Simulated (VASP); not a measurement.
Data:

```
As
1.0
    7.01562    -1.86114     1.04082
    7.01562     1.86114     1.04082
    6.06491     0.00000     4.12103
As
2
Direct
  0.20046   0.20046   0.20046
  0.79954   0.79954   0.79954
```

All values below come from RPBE GGA, VASP's PBE PAW potentials (set 64) (plane waves; VASP). Settings: 520 eV cut-off, 8×8×8 Γ-centred mesh, Gaussian smearing of 0.050 eV, potentials As.

### Question
The ions and cell shape at fixed volume are relaxed. Predict the relaxed structure.

### Answer

```
As
1.0
    7.27396    -1.82546     1.14211
    7.27396     1.82546     1.14211
    6.34148     0.00000     4.16328
As
2
Direct
  0.19854   0.19854   0.19854
  0.80146   0.80146   0.80146
```
Space group R-3m (166), at a tolerance of 0.03 Å.

### Question
How much energy does the relaxation gain?

### Answer
The energy (σ→0) changes by -13.9 meV/atom, in 8 ionic steps.

The crystal is As in the A7 structure, but with its layers pulled far apart: the volume is far above that of real grey arsenic, and the result describes nearly separate layers. RPBE lacks the dispersion forces that help to bind them. This cell is one point of a volume scan, at 1.06 of the reference volume. Symmetry was kept, so distortions that lower it aren't found.
